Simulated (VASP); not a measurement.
Consider the following.

```
AgI
1.0
    0.00000     3.28162     3.28162
    3.28162     0.00000     3.28162
    3.28162     3.28162     0.00000
Ag I
1 1
Direct
  0.00000   0.00000   0.00000
  0.25000   0.25000   0.25000
```

Computed with r2SCAN meta-GGA, VASP's PBE PAW potentials (set 64) (plane waves; VASP 6.6.1). Settings: 400 eV cut-off, 8×8×8 Γ-centred mesh, tetrahedra with Blöchl corrections, potentials Ag I.

Unless said otherwise, spin-orbit coupling is left out, though it shifts the bands of the heavy elements here.

Question: Give the energies of bands 2 to 12 at the high-symmetry points, in eV from the valence-band maximum.

Answer: 
| band | Γ | X | U | L | W |
|---|---|---|---|---|---|
| 2 | -4.14 | -4.39 | -4.19 | -4.02 | -4.07 |
| 3 | -4.14 | -3.64 | -3.75 | -3.97 | -3.82 |
| 4 | -4.14 | -3.64 | -3.61 | -3.97 | -3.64 |
| 5 | -2.96 | -2.88 | -2.93 | -2.93 | -3.02 |
| 6 | -2.96 | -2.85 | -2.93 | -2.93 | -2.73 |
| 7 | 0.00 | -2.48 | -2.70 | -2.83 | -2.67 |
| 8 | 0.00 | -1.72 | -1.92 | -0.69 | -2.05 |
| 9 | 0.00 | -1.72 | -1.36 | -0.69 | -1.57 |
| 10 | 1.79 | 3.97 | 4.33 | 3.22 | 5.15 |
| 11 | 6.29 | 4.23 | 5.34 | 6.70 | 5.49 |
| 12 | 6.29 | 8.87 | 8.02 | 6.70 | 6.93 |

The gap is direct, 1.79 eV, from the valence maximum at Γ to the conduction minimum at Γ.

The compound is AgI in the zinc blende structure, whereas wurtzite is the usual form. It was relaxed first.
